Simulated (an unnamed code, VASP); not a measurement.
# HfS2 (1T-HfS2, 1 layer) in two plane-wave programs

One calculation is typed for both programs; each brings its own data sets. How far apart do they land? Of the first pair: The structure shown is the start of the unnamed-code relaxation below; VASP solves that cell, so the two are compared at the walk's first step.

Method: plane waves, with VASP 6.6.1 beside it; PBE, in the unnamed code.

### Step 1. The structure

The cell holds 3 atoms: 2 S and 1 Hf. Cell: a = 3.640 Å, b = 3.640 Å, c = 18.212 Å, α = 90.0°, β = 90.0°, γ = 120.0°. Vacuum lies along c.

### Step 2. The unnamed code: relaxation, PBE

The unnamed code runs on its default PAW (the set named soft_2) files.

The two programs are compared at the cell with which this relaxation starts, whose forces are those of its first step.

Input file input.yaml:

```yaml
crystal:
  lattice:
    - [3.64, 0.0, 0.0]
    - [-1.82, 3.1523324698, 0.0]
    - [0.0, 0.0, 18.2121591907]
  atoms:
    - { symbol: S, position: [0.6666666667, 0.3333333333, 0.4118127852] }
    - { symbol: Hf, position: [0.0, 0.0, 0.5] }
    - { symbol: S, position: [0.3333333333, 0.6666666667, 0.5881872148] }
kpoints:
  mp_grid: { grid: [12, 12, 1] }
hamiltonian:
  xc: pbe
scf:
  occupations: { method: fermi_dirac, width: 0.05 }
  convergence: { dr2_threshold: 1.0e-08 }
efield:
  axis: 3
  dipole_correction: true
  ramp_position: 0.97
  ramp_width: 0.04
relax:
  f_tol: 0.01
  cell: { fix: [c, alpha, beta] }
output:
  write_potential: true
  write_density: true
  volumetric_format: npy
```

The run is started by

```console
$ dft run input.yaml --threads 2 --pin off --max-ram 4096MiB --backend cpu --events-out ev --progress --plain --runs-dir out
```

Numbers of over 12 decimals in the logs are rounded to 6 here.

Output:

```text
Warning: relax.cell: scf.convergence.dr2_threshold = 1e-8 eV is looser than the 3e-10 eV advised for a relaxation that steers and ends on the stress (1e-10 eV for each atom of the cell: 3). What an SCF threshold leaves in a stress goes as its square root, and in the free energy as the threshold itself, and one threshold admits the most on a small cell: [figures from the program's tests cut] Set scf.convergence.dr2_threshold to 3e-10 eV or tighter. The threshold is an SCF's pass mark: one that does not reach it within its budget of iterations ends unconverged, or closes short of it on a stop that the run arms, and scf.convergence.dr2_threshold's page says what that costs each kind of run
Engine: dft, x86_64-unknown-linux-gnu
Pseudopotentials: kind: paw
Pseudopotential: S, paw, valence charge 6, recommended cutoff 420 eV (normal), S.paw
Pseudopotential: Hf, paw, valence charge 26, recommended cutoff 420 eV (normal), Hf.paw
Functional definition: PBE
  parameter kappa = 0.804
  parameter beta = 0.066725
  exchange = pbe_x(kappa = kappa, mu = beta*pi^2/3)
  correlation = pbe_c(beta = beta)
Crystal: 3 atoms, lattice volume = 208.975 Å³
Basis set: ecut = 420 eV, 4045 PW (Γ), exchange–correlation on 50×50×250 points (8 copies of the dense FFT grid, shifted against one another)
Bands: 23, of which v1, the nominal top of the filled ones, is band 19 counted from 1 (18 counted from 0)
Symmetry: 6 space group operations
k-points: 19 of 144 (time reversal used)
Non-local potential: S, projectors of the file, l = 0: 2, l = 1: 2, l = 2: 2
Non-local potential: Hf, projectors of the file, l = 0: 3, l = 1: 2, l = 2: 2, l = 3: 3
PAW form: soft (Blöchl's): semilocal exchange-correlation on the pseudo side does not see the compensation charge
PAW one-centre angular grid: S, 110 points (default); XC on 64 Gauss nodes
PAW one-centre angular grid: Hf, 590 points (default); XC on 64 Gauss nodes
Initial density: superposition of atomic densities (neutral atoms: chi_scale 0, normalization atom), corrected by the library's trained network
Initial wavefunctions: pseudopotential atomic-orbital guess
Functional: x = pbe(κ = 0.804, μ = 0.219515), c = pbe(β = 0.066725)
SCF iter   1: F=—  HF=-17529.939256 eV  |F-HF|=—  |Δ(HF+E_count)|=         —  Δρ=8.91e-4  dr2=3.43e-3  ethr=1.77e-3  p=0.001 e·Å  D=4.60e-4 V/Å  ΔV_dip=-0.01 eV  dr2_dipole=1.02e-6  V_vac-E_F(+/−)=5.71/5.72 eV  ⟨swp⟩=7.3  Hψ=2093  notcnv=0
efield: sawtooth ramp at fractional position 0.9700 (set: `efield.ramp_position`, or a place that a band, a saddle search or an elastic batch's reference lends), width 0.0400; the density the first Hamiltonian is built on has a dipole p = 0.001 e·Å; the dipole correction subtracts the counter field D = 4.60e-4 V/Å, which shifts the + side's vacuum level by -0.01 eV against the − side's; the planar-averaged density in the ramp window peaks in size at 4.4e-5 e/Å³
preconditioner: auto → Resta (q_TF=auto, 2.054 Å⁻¹)  ε∞=2.5  [insulator: Δε(μ)=0.826 eV  Ē_g=11.504 eV  σ=0.050 eV  W_gap=1.00  n_scr=28 (ndim 8)  ℏωp=14.1 eV  f_vac=0.649  D(μ)=0.00/eV (n_scr^D=0)  ε∞_Penn≈2.5  vacuum switching on, ρ_ref=9.6e-3 e/Å³]
SCF iter   2: F=—  HF=-17529.938425 eV  |F-HF|=—  |Δ(HF+E_count)|=   8.31e-4  Δρ=5.31e-4  dr2=6.09e-4  ethr=9.02e-6  p=0.000 e·Å  D=4.77e-5 V/Å  ΔV_dip=-0.00 eV  dr2_dipole=5.79e-7  V_vac-E_F(+/−)=5.80/5.80 eV  ⟨swp⟩=2.1  Hψ=960  notcnv=0
SCF iter   3: F=—  HF=-17529.938830 eV  |F-HF|=—  |Δ(HF+E_count)|=   4.04e-4  Δρ=2.30e-4  dr2=2.07e-4  ethr=1.60e-6  p=0.000 e·Å  D=2.13e-4 V/Å  ΔV_dip=-0.00 eV  dr2_dipole=1.55e-6  V_vac-E_F(+/−)=5.82/5.83 eV  ⟨swp⟩=2.8  Hψ=808  notcnv=0
SCF iter   4: F=—  HF=-17529.939071 eV  |F-HF|=—  |Δ(HF+E_count)|=   2.42e-4  Δρ=7.60e-5  dr2=2.07e-5  ethr=5.44e-7  p=-0.000 e·Å  D=-1.93e-4 V/Å  ΔV_dip=0.00 eV  dr2_dipole=2.28e-6  V_vac-E_F(+/−)=5.85/5.85 eV  ⟨swp⟩=2.0  Hψ=714  notcnv=0
SCF iter   5: F=—  HF=-17529.939028 eV  |F-HF|=—  |Δ(HF+E_count)|=   4.31e-5  Δρ=3.92e-5  dr2=1.69e-5  ethr=5.43e-8  p=0.000 e·Å  D=2.70e-4 V/Å  ΔV_dip=-0.00 eV  dr2_dipole=4.64e-6  V_vac-E_F(+/−)=5.86/5.86 eV  ⟨swp⟩=2.2  Hψ=731  notcnv=0
SCF iter   6: F=—  HF=-17529.939028 eV  |F-HF|=—  |Δ(HF+E_count)|=   1.32e-7  Δρ=1.82e-5  dr2=1.07e-6  ethr=4.45e-8  p=-0.000 e·Å  D=-6.34e-5 V/Å  ΔV_dip=0.00 eV  dr2_dipole=1.82e-7  V_vac-E_F(+/−)=5.86/5.86 eV  ⟨swp⟩=2.0  Hψ=501  notcnv=0
SCF iter   7: F=—  HF=-17529.938993 eV  |F-HF|=—  |Δ(HF+E_count)|=   3.56e-5  Δρ=7.57e-6  dr2=8.16e-8  ethr=2.82e-9  p=-0.000 e·Å  D=-4.00e-6 V/Å  ΔV_dip=0.00 eV  dr2_dipole=2.28e-10  V_vac-E_F(+/−)=5.86/5.86 eV  ⟨swp⟩=3.0  Hψ=736  notcnv=0
[...]
SCF iter   7: F=-17530.205583 eV  HF=-17530.205583 eV  |F-HF|=2.80e-10  |Δ(HF+E_count)|=  9.53e-10  Δρ=6.38e-7  dr2=1.11e-9  ethr=2.63e-11  p=0.000 e·Å  D=1.19e-6 V/Å  ΔV_dip=-0.00 eV  dr2_dipole=1.35e-10  V_vac-E_F(+/−)=5.78/5.78 eV  ⟨swp⟩=8.7  Hψ=2838  notcnv=0
SCF 4 converged in 7 iterations: F = -17530.205583 eV  dr2 = 1.11e-9
relax step   4: F+E_penalty+E_count = -17530.20558338 eV  Δ(F+E_penalty+E_count) = -3.411e-4 eV  max|allowed force component| = 2.196e-3 eV/Å  Δτ_max = 0.0037 Å  P = -0.006 GPa  Ω = 210.322 Å³  energy of the carried Pulay correction = -5.416e-5 eV  fix = [c, alpha, beta]  reactions: c -0.006 GPa  (7 SCF iters, accepted)
Initial wavefunctions: pseudopotential atomic-orbital guess (no wavefunctions were taken with the density)
iter 1 solved again at ethr=1.93e-7 eV; its pass at ethr=3.10e-3 eV (dr2=7.35e-5 eV) is discarded
SCF iter   1: F=—  HF=-17530.205749 eV  |F-HF|=—  |Δ(HF+E_count)|=         —  Δρ=4.14e-6  dr2=9.23e-9  ethr=1.93e-7  p=0.000 e·Å  D=1.19e-6 V/Å  ΔV_dip=-0.00 eV  dr2_dipole=1.67e-10  V_vac-E_F(+/−)=5.78/5.78 eV  ⟨swp⟩=4.3  Hψ=3731  notcnv=0
efield: sawtooth ramp at fractional position 0.9700 (set: `efield.ramp_position`, or a place that a band, a saddle search or an elastic batch's reference lends), width 0.0400; the density the first Hamiltonian is built on has a dipole p = 0.000 e·Å; the dipole correction subtracts the counter field D = 1.19e-6 V/Å, which shifts the + side's vacuum level by -0.00 eV against the − side's; the planar-averaged density in the ramp window peaks in size at 4.4e-8 e/Å³
eigensolver tolerance schedule: the retry pair's looser diagonalisation over-reported the residual by 7960.31 of it (diagonalisation noise at 0.99 of the residual, at the tolerance the schedule requests for it); recorded, not acted on — ethr = c·dr2/N_el stays at c = 1.0e-1
preconditioner: auto → Resta (q_TF=auto, 2.051 Å⁻¹)  ε∞=2.4  [insulator: Δε(μ)=1.307 eV  Ē_g=11.674 eV  σ=0.050 eV  W_gap=1.00  n_scr=28 (ndim 8)  ℏωp=14.0 eV  f_vac=0.665  D(μ)=0.00/eV (n_scr^D=0)  ε∞_Penn≈2.4  vacuum switching on, ρ_ref=9.9e-3 e/Å³]
SCF iter   2: F=—  HF=-17530.205647 eV  |F-HF|=—  |Δ(HF+E_count)|=   1.02e-4  Δρ=3.35e-6  dr2=2.46e-8  ethr=2.43e-11  p=-0.000 e·Å  D=-2.42e-6 V/Å  ΔV_dip=0.00 eV  dr2_dipole=1.87e-10  V_vac-E_F(+/−)=5.78/5.78 eV  ⟨swp⟩=4.2  Hψ=1397  notcnv=0
SCF iter   3: F=-17530.205647 eV  HF=-17530.205647 eV  |F-HF|=3.76e-7  |Δ(HF+E_count)|=   1.92e-7  Δρ=1.65e-6  dr2=1.71e-9  ethr=2.43e-11  p=0.000 e·Å  D=6.02e-8 V/Å  ΔV_dip=-0.00 eV  dr2_dipole=1.34e-11  V_vac-E_F(+/−)=5.78/5.78 eV  ⟨swp⟩=9.3  Hψ=3559  notcnv=0
SCF 5 converged in 3 iterations: F = -17530.205647 eV  dr2 = 1.71e-9
relax step   5: F+E_penalty+E_count = -17530.20564723 eV  Δ(F+E_penalty+E_count) = -6.384e-5 eV  max|allowed force component| = 2.245e-3 eV/Å  Δτ_max = 0.0000 Å  P = -0.005 GPa  Ω = 210.322 Å³  fix = [c, alpha, beta]  reactions: c -0.005 GPa  stress off target by 5.75e-3 GPa on what of the cell is left free  SCF on the basis re-selected at this cell (its energy is not comparable with the rows above)  (3 SCF iters)
basis re-selected at this cell: Δ(F+E_penalty+E_count) = -6.384e-5 eV, ΔP = +0.001 GPa vs the last step (what re-selecting the basis moved, of the pressure what is left beyond the Pulay correction that the steps carried, after the strain that the cell walked since its last selection, with what the two solves' SCF thresholds leave and, on support functions, any second-order correction that the steps lacked; it is no m [...]
WARN: The input density's exchange-correlation potential varies sharply where the density is thin. Do not read a vacuum level from v_tot or v_xc, or from such a field of the output density. On a cell that repeats whose density bears no net charge and no dipole along the vacuum's axis use v_es (v_loc + v_h of the components); under efield.dipole_correction with no amplitude use v_es + v_field, which holds any external [...]
SCF converged after 3 iterations
Free energy (F): -17530.205647 eV
Harris-Foulkes:  -17530.205647 eV  (|F-HF|=3.76e-7)
Internal energy: -17530.205647 eV  (E = F + TS)
E sigma→0 (E₀):  -17530.205647 eV
Entropy (-TS):   -0.000000 eV (-0.000 meV/atom)
Fermi energy:    -0.895718 eV
Dipole field:    D = -0.000005 V/Å  (p = -0.000006 e·Å, saw-weighted, corrected)
Work function:   Φ+ = 5.7771 eV   Φ− = 5.7771 eV
Levels:          The Fermi level and band energies are counted from a zero that moves with the ramp; work functions are not
--- Per-component energies (eV) ---
  E_band       = -605.987957
  E_kinetic    = 632.999702
  E_local      = -29337.054469  (includes V_loc(G=0)·N_el)
  E_nonlocal   = -1187.009893
  E_hartree    = 14154.747331
  E_xc         = -493.549271
  E_vxc        = -440.022962  (∫ρ·V_xc dr)
  E_paw        = -8127.194311  (= ΣΔE_a)
  E_vpaw       = 1415.608063  (= ΣTr[D̂ρ^β])
  E_aug_tail   = 0.000002  (compensation charges beyond the density's cutoff)
  E_efield     = 0.000000  (sawtooth field / dipole correction)
  E_vefield    = 0.000033  (∫n·V_field dr)
  E_ewald      = 6826.855261
  E_smearing   = -0.000000  (= −TS)
  E_closure    = 0.000000  (closes the sum)
  Σ components = -17530.205647   (vs F -17530.205647, Δ=0.00e0)
--- Forces (eV/Å), atoms counted from 1 ---
  atom   1  S      0.00000000     0.00000000     0.00222656
  atom   2  Hf     0.00000000     0.00000000     0.00002016
  atom   3  S      0.00000000     0.00000000    -0.00224457
  max |Σ_I F_I| component: 2.15e-6 eV/Å
--- Stress (GPa, compression-positive) ---
       -0.005752      -0.000000       0.000000
        0.000000      -0.005752       0.000000
        0.000000       0.000000      -0.004960
  P = ⅓ Tr σ = -0.0055 GPa (-0.055 kbar)
--- Band table (eV; the first three rows and the last of 19) ---
  k-point 0: bands = [... 15 lower, -4.1216, -2.3530, -1.5243, -1.5243, 0.5491, 0.5491, 1.2934, 3.7831]
  k-point 1: bands = [... 15 lower, -4.0797, -2.1933, -2.0221, -1.7196, 0.5769, 0.7950, 1.4507, 3.7180]
  k-point 2: bands = [... 15 lower, -3.9762, -3.0007, -2.0943, -1.9705, 0.4292, 1.3038, 1.8084, 3.3598]
  k-point 18: bands = [... 15 lower, -4.8930, -3.3337, -3.3337, -3.2653, 1.2598, 2.1011, 2.1011, 4.3798]
--- Relaxed structure (4 steps of the walk, 4 accepted, 1 SCFs on fresh bases) ---
  F+E_penalty+E_count = -17530.20564723 eV   max|allowed force component| = 2.245e-3 eV/Å   (the final SCF, on the basis selected at the relaxed cell)
  cell:  # Å, volume = 210.3217 Å³
    - [3.651708, 8.665377639832007e-19, 0]
    - [-1.825854, 3.162472, 0]
    - [0, 0, 18.2121591907]
  atoms:
    - { symbol: S, position: [0.666667, 0.333333, 0.420569] }
    - { symbol: Hf, position: [0, 0, 0.500000] }
    - { symbol: S, position: [0.333333, 0.666667, 0.579431] }
```

Run time: 8 s. Hardware: 2 threads of AMD EPYC 9R45 (Zen 5), shared host; peak memory 0.53 GiB.

In the SCF lines HF is the Harris–Foulkes energy and dr2 the Hartree energy of the density residual, in eV; the loop may stop once dr2 is under the threshold and the program's other checks hold. Hψ counts applications of the Hamiltonian.

### Step 3. VASP: single point, PBE, start cell, pair 1

The same cell, functional, mesh and smearing now go to VASP, with its own data sets.

Lines of VASP's logs that name or quote its potential files are left out.

Input file INCAR:

```
SYSTEM = HfS2
PREC = Accurate
ENCUT = 400
EDIFF = 1E-06
NELM = 120
ISMEAR = -1
SIGMA = 0.05
LREAL = .FALSE.
ALGO = Normal
GGA = PE
NBANDS = 17
LASPH = .TRUE.
LORBIT = 11
LWAVE = .FALSE.
LCHARG = .FALSE.
ISIF = 2
LDIPOL = .TRUE.
IDIPOL = 3
DIPOL = 0.5 0.5 0.5
LVHAR = .TRUE.
GGA_COMPAT = .FALSE.
EFERMI = MIDGAP
NELMDL = -8
```

Input file POSCAR:

```
HfS2
1.0
    3.6400000000      0.0000000000      0.0000000000
   -1.8200000000      3.1523320000      0.0000000000
    0.0000000000      0.0000000000     18.2121590000
S Hf
2 1
Direct
    0.6666666138      0.3333332276      0.4118127895
    0.3333333862      0.6666667724      0.5881872105
    0.0000000000      0.0000000000      0.5000000275
```

Input file KPOINTS:

```
Automatic mesh
0
Gamma
12 12 1
0 0 0
```

The projector-augmented-wave data sets are S and Hf_pv (PBE family, release 64).

The run is started by

```console
$ mpirun -np 1 vasp_std
```

Output:

```text
[banner, memory and clock lines left out]
running    1 mpi-ranks, on    1 nodes
 distrk:  each k-point on    1 cores,    1 groups
 distr:  one band on    1 cores,    1 groups

 POSCAR found type information on POSCAR S Hf
 POSCAR found :  2 types and       3 ions
 LDA part: xc-table for (Slater+PW92), standard interpolation
 POSCAR, INCAR and KPOINTS ok, starting setup
 FFT: planning ... GRIDC
 FFT: planning ... GRID_SOFT
 FFT: planning ... GRID
 WAVECAR not read
 entering main loop
       N       E                     dE             d eps       ncg     rms          rms(c)
DAV:   1     0.865977101343E+02    0.86598E+02   -0.90090E+03   798   0.805E+02
DAV:   2    -0.153734621573E+02   -0.10197E+03   -0.10087E+03   847   0.172E+02
DAV:   3    -0.245349741698E+02   -0.91615E+01   -0.91207E+01   897   0.497E+01
DAV:   4    -0.246897053050E+02   -0.15473E+00   -0.15438E+00   938   0.764E+00
DAV:   5    -0.246943646245E+02   -0.46593E-02   -0.46560E-02   916   0.124E+00
DAV:   6    -0.246945512361E+02   -0.18661E-03   -0.18657E-03   947   0.248E-01
DAV:   7    -0.246945608087E+02   -0.95726E-05   -0.95711E-05   932   0.529E-02
DAV:   8    -0.246945612905E+02   -0.48177E-06   -0.48187E-06   906   0.115E-02    0.408E+01
DAV:   9    -0.227458053631E+02    0.19488E+01   -0.60851E+00   753   0.113E+01    0.333E+01
DAV:  10    -0.227415235264E+02    0.42818E-02   -0.22196E+00   844   0.867E+00    0.832E+00
DAV:  11    -0.226416984604E+02    0.99825E-01   -0.35081E-01   818   0.359E+00    0.225E+00
DAV:  12    -0.226366481811E+02    0.50503E-02   -0.56239E-02   872   0.131E+00    0.323E-01
DAV:  13    -0.226366824280E+02   -0.34247E-04   -0.40843E-03   839   0.373E-01    0.238E-01
DAV:  14    -0.226365304904E+02    0.15194E-03   -0.29240E-04   963   0.103E-01    0.393E-01
[...]
DAV:  18    -0.226366598105E+02   -0.41395E-04   -0.71822E-06   853   0.982E-03    0.298E-02
DAV:  19    -0.226366928193E+02   -0.33009E-04   -0.70684E-06   885   0.100E-02    0.908E-03
DAV:  20    -0.226367277828E+02   -0.34964E-04   -0.23173E-06   854   0.599E-03    0.860E-03
DAV:  21    -0.226367455489E+02   -0.17766E-04   -0.40720E-07   633   0.252E-03    0.669E-03
DAV:  22    -0.226367726392E+02   -0.27090E-04   -0.16223E-06   737   0.346E-03    0.255E-03
DAV:  23    -0.226367763266E+02   -0.36875E-05   -0.12402E-07   766   0.138E-03    0.142E-03
DAV:  24    -0.226367793759E+02   -0.30493E-05   -0.17755E-07   670   0.113E-03    0.573E-04
DAV:  25    -0.226367797995E+02   -0.42352E-06   -0.18370E-08   736   0.414E-04
   1 F= -.22636780E+02 E0= -.22636775E+02  d E =-.105280E-04
```

[end of part 1 of 2]

[Lines on the potential files, build, host, timing and source positions are cut from VASP's logs without a mark.]

[Logs are printed without paths, hosts, clocks, repeated set-up lines and the standing remarks that a program may print on its own settings, such as how far it seeks lower states.]

[Hosts, paths, dates, database ids (printed as entryN), source tags and the programs' standing remarks are cut or masked in the printed files.]

[VASP runs that did not converge can be left out without a line of their own.]
